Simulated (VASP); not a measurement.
Data:

```yaml
crystal:
  lattice:
    - [0.00000, 2.42000, 2.42000]
    - [2.42000, 0.00000, 2.42000]
    - [2.42000, 2.42000, 0.00000]
  atoms:
    - { symbol: Na, position: [0.00000, 0.00000, 0.00000] }
    - { symbol: H, position: [0.50000, 0.50000, 0.50000] }
```

Computed with AM05 GGA, VASP's PBE PAW potentials (set 64) (plane waves; VASP). Settings: 520 eV cut-off, 11×11×11 Γ-centred mesh, tetrahedra with Blöchl corrections, potentials Na_pv H.

**Question.** The job: NaH (rock salt), 2 atoms, AM05, static run, 520 eV, 11×11×11 Γ-centred mesh. Roughly how much core time does it take on a busy server core?

**Answer.** About 10 core-seconds (one run on a shared machine, a rough figure). It had 56 irreducible k-points, 8 bands, up to 777 plane waves and 13 electronic steps.

The compound is NaH in the rock salt structure. It was relaxed first.
